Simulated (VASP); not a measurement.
# Ca3Pb (L12 type) (Pm-3m) in VASP: notebook

The runs below take Ca3Pb (L12 type) through single point, relaxation of cell and atoms, with PBEsol.

Program: VASP 6.6.1. These are calculated values, not measurements. Logs are shortened: lines on timing, memory, paths and dates and some standing lists are left out, and cuts for length are marked.

### Step 1. The cell of the first run

The structure is cubic, space group Pm-3m (No. 221). Conventional cell: a = 4.994 Å, b = 4.994 Å, c = 4.994 Å, α = 90.00°, β = 90.00°, γ = 90.00°. Within 4.6 Å of Pb (site symmetry m-3m) lie 12 Ca at 3.53 Å. Within 4.6 Å of Ca (site symmetry 4/mmm) lie 4 Pb at 3.53 Å and 8 Ca at 3.53 Å.

### Step 2. Single point, PBEsol

The input, INCAR:

```
  ALGO = Normal
  EDIFF = 1E-7
  ENCUT = 520
  GGA = PS
  ISIF = 2
  ISMEAR = -1
  LASPH = True
  LCHARG = False
  LREAL = False
  LWAVE = False
  NBANDS = 30
  NELM = 80
  PREC = Accurate
  SIGMA = 0.05
```

The input, KPOINTS:

```
k-points
0
Gamma
  7 7 7
```

The input, POSCAR:

```
Ca3Pb
1.0
    4.9940652626      0.0000000000      0.0000000000
    0.0000000000      4.9940652626      0.0000000000
    0.0000000000      0.0000000000      4.9940652626
Pb Ca
1 3
Direct
    0.0000000000      0.0000000000      0.0000000000
    0.0000000000      0.5000000000      0.5000000000
    0.5000000000      0.0000000000      0.5000000000
    0.5000000000      0.5000000000      0.0000000000
```

Potentials or basis: VASP PAW PBE potentials, release 64 (Pb_d, Ca_sv).

Run with:

```bash
$ cat potpaw_PBE.64/Pb_d/POTCAR potpaw_PBE.64/Ca_sv/POTCAR > POTCAR
$ mpirun -np 1 vasp_std > vasp.out
```

OUTCAR:

```text
EDIFF = 1E-7
   ENCUT = 520
   GGA = PS
   ISIF = 2
   ISMEAR = -1
   LASPH = True
   LREAL = False
   NELM = 80
   PREC = Accurate

 ion  position               nearest neighbor table
   1  0.000  0.000  0.000-   2 3.53   3 3.53   4 3.53   2 3.53   3 3.53   2 3.53   4 3.53   2 3.53
                             3 3.53   4 3.53   3 3.53   4 3.53
   2  0.000  0.500  0.500-   1 3.53   1 3.53   1 3.53   1 3.53
   3  0.500  0.000  0.500-   1 3.53   1 3.53   1 3.53   1 3.53
   4  0.500  0.500  0.000-   1 3.53   1 3.53   1 3.53   1 3.53

  LATTYP: Found a simple cubic cell.
 ALAT       =     4.9940652626

  Lattice vectors:

 A1 = (   4.9940652626,   0.0000000000,   0.0000000000)
 A2 = (   0.0000000000,   4.9940652626,   0.0000000000)
 A3 = (   0.0000000000,   0.0000000000,   4.9940652626)

Analysis of symmetry for initial positions (statically):
=====================================================================
 Subroutine PRICEL returns:
 Original cell was already a primitive cell.

 Routine SETGRP: Setting up the symmetry group for a
 simple cubic supercell.

 Subroutine GETGRP returns: Found 48 space group operations
 (whereof 48 operations were pure point group operations)
 out of a pool of 48 trial point group operations.

The static configuration has the point symmetry O_h .

Analysis of symmetry for dynamics (positions and initial velocities):
=====================================================================
 Subroutine PRICEL returns:
 Original cell was already a primitive cell.

 Routine SETGRP: Setting up the symmetry group for a
 simple cubic supercell.

 Subroutine GETGRP returns: Found 48 space group operations
 (whereof 48 operations were pure point group operations)
 out of a pool of 48 trial point group operations.

The dynamic configuration has the point symmetry O_h .

 Subroutine INISYM returns: Found 48 space group operations
 (whereof 48 operations are pure point group operations),
 and found     1 'primitive' translations

----------------------------------------------------------------------------------------

                                     Primitive cell

  volume of cell :     124.5554

  direct lattice vectors                    reciprocal lattice vectors
[... 81 lines left out ...]
   LNONCOLLINEAR =      F non collinear calculations
   LSORBIT =      F    spin-orbit coupling
   LASPH  =      T    aspherical Exc in radial PAW
   ENCUT  =  520.0 eV  38.22 Ry    6.18 a.u.   9.29  9.29  9.29*2*pi/ulx,y,z
   NELM   =     80;   NELMIN=  2; NELMDL= -5     # of ELM steps
   EDIFF  = 0.1E-06   stopping-criterion for ELM
   LREAL  =      F    real-space projection
   EDIFFG = 0.1E-05   stopping-criterion for IOM
   NSW    =      0    number of steps for IOM
   IBRION =     -1    ionic relax: 0-MD 1-quasi-New 2-CG
   NFREE  =      0    steps in history (QN), initial steepest desc. (CG)
   ISIF   =      2    stress and relaxation
   ISYM   =      2    0-nonsym 1-usesym 2-fastsym
   POTIM  = 0.5000    time-step for ionic-motion
   TEBEG  =    0.0;   TEEND  =   0.0 temperature during run
   PSTRESS=    0.0 pullay stress
   NELECT =      44.0000    total number of electrons
   NUPDOWN=      -1.0000    fix difference up-down
   EMIN   =  10.00;   EMAX   =-10.00  energy-range for DOS
   EFERMI =   0.00;   METHOD = LEGACY
   ISMEAR =    -1;   SIGMA  =   0.05  broadening in eV -4-tet -1-fermi 0-gaus
   EFERMI_NEDOS =   21; number of points for ismear=-14 and -15
   IALGO  =     38    algorithm
   IMIX   =      4    mixing-type and parameters
     AMIX     =   0.40;   BMIX     =  1.00
     AMIX_MAG =   1.60;   BMIX_MAG =  1.00
  volume/ion in A,a.u.               =      31.14       210.14
  Fermi-wavevector in a.u.,A,eV,Ry     =   1.157279  2.186941 18.222219  1.339295
  Thomas-Fermi vector in A             =   2.293892
   LORBIT       =      0    0 simple, 1 ext, 2 COOP (PROOUT), +10 PAW based schemes
   GGA     = PS    functional components
   LHFCALC =     F    Hartree Fock is set to
   AEXX    =    0.0000 exact exchange contribution
   IVDW    =     0    specifies the selected vdW correction
   LEPSILON=     F    determine dielectric tensor
   LRPA    =     F    only Hartree local field effects (RPA)
 non-spin polarized calculation
  energy-cutoff  :      520.00
  volume of cell :      124.56
 maximum number of plane-waves:      3407
 NGX is ok and might be reduce to    40
   NGX = 19   NGY = 19   NGZ = 19

 number of electron      43.9999997 magnetization

 Free energy of the ion-electron system (eV)
  ---------------------------------------------------
  ext. energy  EPLUGINS =         0.00000000
  ---------------------------------------------------
  free energy    TOTEN  =       -12.06207795 eV

  energy without entropy =      -12.04840840  energy(sigma->0) =      -12.05524318

 E-fermi :   3.7407     XC(G=0):  -9.1464

 val. band max:        3.6745378797   @ k =   0.4286   0.4286   0.4286
 cond. band min:       3.7715868036   @ k =   0.0000   0.0000   0.0000
 fundamental gap:      0.0970489240
 Fermi energy:         3.7406858929

 k-point     1 :       0.0000    0.0000    0.0000
  band No.  band energies     occupation
      1     -37.3613      2.00000
      2     -37.3078      2.00000
      3     -37.3078      2.00000
      4     -18.5757      2.00000
      5     -18.5757      2.00000
      6     -18.5757      2.00000
[... 649 lines left out ...]
     29       6.9684      0.00000
     30       7.2206      0.00000

------------------------ aborting loop because EDIFF is reached ----------------------------------------

  FORCE on cell =-STRESS in cart. coord.  units (eV):
  Direction    XX          YY          ZZ          XY          YZ          ZX
  --------------------------------------------------------------------------------------
  -------------------------------------------------------------------------------------
  Total        0.0040221      0.0040221      0.0040221      0.0000000      0.0000000      0.0000000
  in kB        0.0517370      0.0517370      0.0517370      0.0000000      0.0000000      0.0000000
  external PRESSURE =       0.0517370 kB  Pullay stress =       0.0000000 kB

 VOLUME and BASIS-vectors are now :
 -----------------------------------------------------------------------------
  energy-cutoff  :      520.00
  volume of cell :      124.56
      direct lattice vectors                 reciprocal lattice vectors
     4.994065263  0.000000000  0.000000000     0.200237672  0.000000000  0.000000000
     0.000000000  4.994065263  0.000000000     0.000000000  0.200237672  0.000000000
     0.000000000  0.000000000  4.994065263     0.000000000  0.000000000  0.200237672

 POSITION                                       TOTAL-FORCE (eV/Angst)
 -----------------------------------------------------------------------------------
      0.00000      0.00000      0.00000         0.000000      0.000000      0.000000
      0.00000      2.49703      2.49703         0.000000      0.000000      0.000000
      2.49703      0.00000      2.49703         0.000000      0.000000      0.000000
      2.49703      2.49703      0.00000         0.000000      0.000000      0.000000
 -----------------------------------------------------------------------------------
    total drift:                               -0.000000     -0.000000     -0.000000

  FREE ENERGIE OF THE ION-ELECTRON SYSTEM (eV)
  ---------------------------------------------------
  free  energy   TOTEN  =       -12.0620779537 eV

  energy  without entropy=      -12.0484084017  energy(sigma->0) =      -12.05524318
```

OSZICAR:

```text
N       E                     dE             d eps       ncg     rms          rms(c)
DAV:   1     0.482541789002E+03    0.48254E+03   -0.21312E+04  1200   0.146E+03
DAV:   2     0.201454307909E+02   -0.46240E+03   -0.45386E+03  1218   0.443E+02
DAV:   3    -0.946468192476E+01   -0.29610E+02   -0.29066E+02  1960   0.111E+02
DAV:   4    -0.120112349774E+02   -0.25466E+01   -0.25218E+01  1800   0.263E+01
DAV:   5    -0.121886806155E+02   -0.17745E+00   -0.17724E+00  2106   0.636E+00    0.528E+00
DAV:   6    -0.121040603754E+02    0.84620E-01   -0.14299E-01  1808   0.325E+00    0.295E+00
DAV:   7    -0.120615350977E+02    0.42525E-01   -0.95835E-02  1646   0.297E+00    0.266E-01
DAV:   8    -0.120619504121E+02   -0.41531E-03   -0.84841E-03  2072   0.577E-01    0.169E-01
DAV:   9    -0.120620068843E+02   -0.56472E-04   -0.34148E-04  1754   0.118E-01    0.637E-02
DAV:  10    -0.120620716255E+02   -0.64741E-04   -0.61099E-05  1760   0.618E-02    0.364E-02
DAV:  11    -0.120620778517E+02   -0.62261E-05   -0.14369E-05  1780   0.331E-02    0.208E-03
DAV:  12    -0.120620781478E+02   -0.29619E-06   -0.84788E-07  1800   0.458E-03    0.113E-03
DAV:  13    -0.120620780074E+02    0.14047E-06   -0.52712E-08   972   0.177E-03    0.334E-04
DAV:  14    -0.120620779537E+02    0.53693E-07   -0.13924E-08   960   0.905E-04
   1 F= -.12062078E+02 E0= -.12055243E+02  d E =-.136696E-01
```

Run time: 2 min. Hardware: 1 thread of Oxide Virtual Turin-like, shared host; peak memory 0.23 GiB.

What came out:

| Quantity | Value |
| --- | --- |
| Free energy | -12.0621 eV |
| Pressure | 0.0 GPa |
| Band gap on the k mesh | zero (bands 22 and 23 overlap by 0.10 eV) |

Levels at points of the mesh, in eV from the Fermi level:
```tsv
k point	band 18	band 19	band 20	band 21	band 22	band 23	band 24	band 25	band 26	band 27
(0.00, 0.00, 0.00)	-8.29	-1.92	0.03	0.03	0.03	0.40	0.40	1.18	1.18	1.18
```

Caveat: the PAW data sets were made with another functional, which shifts forces and pressure a little; spin-orbit coupling is left out, which moves the levels of the heavy elements.

### Step 3. Relaxation of cell and atoms, PBEsol

This run uses another cell than the first one, of 35.65 Å³/atom.

The input, INCAR:

```
PREC     = Accurate       # precision mode
ENCUT    = 600            # plane-wave cutoff, eV
EDIFF    = 1E-7           # SCF threshold, eV
ISMEAR   = -1             # smearing method
SIGMA    = 0.05           # smearing width, eV
LREAL    = False          # projectors in reciprocal space
LASPH    = True           # aspherical terms in the spheres
NELM     = 60             # most SCF steps
ALGO     = Normal         # electronic algorithm
ISIF     = 3              # what is computed and relaxed
LWAVE    = False          # write WAVECAR
LCHARG   = False          # write CHGCAR
GGA      = PS             # functional
IBRION   = 2              # ionic algorithm
NSW      = 70             # ionic steps
EDIFFG   = -0.005         # ionic threshold
```

The input, KPOINTS:

```
Automatic mesh
0
Gamma
  7 7 7
```

The input, POSCAR:

```
Ca3Pb
1.0
    5.2243153640      0.0000000000      0.0000000000
    0.0000000000      5.2243153640      0.0000000000
    0.0000000000      0.0000000000      5.2243153640
Pb Ca
1 3
Direct
    0.0000000000      0.0000000000      0.0000000000
    0.0000000000      0.5000000000      0.5000000000
    0.5000000000      0.0000000000      0.5000000000
    0.5000000000      0.5000000000      0.0000000000
```

Potentials or basis: VASP PAW PBE potentials, release 64 (Pb_d, Ca_sv).

Run with:

```bash
$ cat potpaw_PBE.64/Pb_d/POTCAR potpaw_PBE.64/Ca_sv/POTCAR > POTCAR
$ mpirun -np 1 vasp_std > vasp.out
```

Run time: 7.2 min. Hardware: 1 thread of Oxide Virtual Turin-like, shared host; peak memory 0.29 GiB.

The run converged. Its results:

* Free energy: -12.0639 eV
* Relaxed volume: 31.19 Å³/atom
* Relaxed cell: a = 4.997 Å, b = 4.997 Å, c = 4.997 Å, α = 90.00°, β = 90.00°, γ = 90.00°
* Space group after relaxing (to 0.1 Å): Pm-3m (No. 221)
* Energy gained by relaxing: 45.8 meV/atom
* Ionic steps: 4
* Pressure after relaxing: 0.0 GPa
* Band gap on the k mesh: zero (bands 22 and 23 overlap by 0.10 eV)

The path:
| step | energy change (eV) | largest force (eV/Å) | pressure (GPa) | volume (Å³) |
| --- | --- | --- | --- | --- |
| 1 | 0.0000 | 0.0000 | -2.96 | 142.59 |
| 2 | -0.1686 | 0.0000 | -0.98 | 129.44 |
| 3 | -0.1833 | 0.0000 | -0.07 | 125.10 |
| 4 | -0.1834 | 0.0000 | 0.01 | 124.76 |

Final structure:
```
Pb Ca
1.0
     4.99683    0.00000    0.00000
     0.00000    4.99683    0.00000
     0.00000    0.00000    4.99683
Pb Ca
1 3
Direct
  0.00000 0.00000 0.00000
  0.00000 0.50000 0.50000
  0.50000 0.00000 0.50000
  0.50000 0.50000 0.00000
```

Levels at points of the mesh, in eV from the Fermi level:
```csv
k point,band 19,band 20,band 21,band 22,band 23,band 24,band 25,band 26
"(0.00, 0.00, 0.00)",-1.92,0.03,0.03,0.03,0.40,0.40,1.19,1.19
```

Caveat: the PAW data sets were made with another functional, which shifts forces and pressure a little; spin-orbit coupling is left out, which moves the levels of the heavy elements.

### Step 4. Single point, PBEsol, collinear spin

The input, INCAR:

```
SYSTEM = Ca3Pb
ALGO = Normal
EDIFF = 1E-7
ENCUT = 520
GGA = PS
ISIF = 2
ISMEAR = -1
ISPIN = 2
LASPH = .TRUE.
LCHARG = .FALSE.
LORBIT = 11
LREAL = .FALSE.
LWAVE = .FALSE.
MAGMOM = 0.2 0.2 0.2 0.2
NBANDS = 34
NELM = 150
PREC = Accurate
SIGMA = 0.05
```

The input, KPOINTS:

```
k-points
0
G
  7 7 7
  0 0 0
```

The input, POSCAR:

```
Ca3Pb
1.0
    4.9939429224      0.0000000000      0.0000000000
    0.0000000000      4.9939429224      0.0000000000
    0.0000000000      0.0000000000      4.9939429224
Pb Ca
1 3
Direct
    0.0000000000      0.0000000000      0.0000000000
    0.0000000000      0.5000000000      0.5000000000
    0.5000000000      0.0000000000      0.5000000000
    0.5000000000      0.5000000000      0.0000000000
```

Run with:

```bash
$ cat potpaw_PBE.64/Pb_d/POTCAR potpaw_PBE.64/Ca_sv/POTCAR > POTCAR
$ mpirun -np 1 vasp_std > vasp.out
```

Run time: 3.3 min. Hardware: 1 thread of Oxide Virtual Turin-like, shared host; peak memory 0.32 GiB.

Results (log left out):

- Free energy: -12.0621 eV
- Pressure: 0.0 GPa
- Band gap on the k mesh: zero (filled and empty bands overlap)
- Net moment: 0.00 μB per cell
- Valence electrons inside the program's atomic spheres: Pb 12.09; Ca 8.14

Levels at points of the mesh, in eV from the Fermi level:
Spin up:
| k point | band 18 | band 19 | band 20 | band 21 | band 22 | band 23 | band 24 | band 25 | band 26 | band 27 |
| --- | --- | --- | --- | --- | --- | --- | --- | --- | --- | --- |
| (0.00, 0.00, 0.00) | -8.30 | -1.92 | 0.03 | 0.03 | 0.03 | 0.40 | 0.40 | 1.18 | 1.18 | 1.18 |
Spin down:
| k point | band 18 | band 19 | band 20 | band 21 | band 22 | band 23 | band 24 | band 25 | band 26 | band 27 |
| --- | --- | --- | --- | --- | --- | --- | --- | --- | --- | --- |
| (0.00, 0.00, 0.00) | -8.30 | -1.92 | 0.03 | 0.03 | 0.03 | 0.40 | 0.40 | 1.18 | 1.18 | 1.18 |

Caveat: the PAW data sets were made with another functional, which shifts forces and pressure a little; spin-orbit coupling is left out, which moves the levels of the heavy elements.

### Step 5. Summary

| task | spin | cell | cutoff (eV) | gap on the mesh (eV) | pressure (GPa) |
| --- | --- | --- | --- | --- | --- |
| single point | off | a = 4.994 Å, 4 atoms | 520 | none | 0.0 |
| relaxation of cell and atoms | off | relaxed from a = 5.224 Å, 4 atoms | 600 | none | 0.0 |
| single point | collinear | a = 4.994 Å, 4 atoms | 520 | none | 0.0 |

Alike in all rows: level PBEsol; potentials or basis VASP PAW PBE potentials, release 64 (Pb_d, Ca_sv); k mesh 7 × 7 × 7; smearing fermi-dirac 0.05 eV.

Caveats: the PAW data sets were made with another functional, which shifts forces and pressure a little; spin-orbit coupling is left out, which moves the levels of the heavy elements.

Absolute energies hang on the potentials; compare differences alone.

The gap in the log of VASP goes by the Fermi energy; the results here count the filled bands.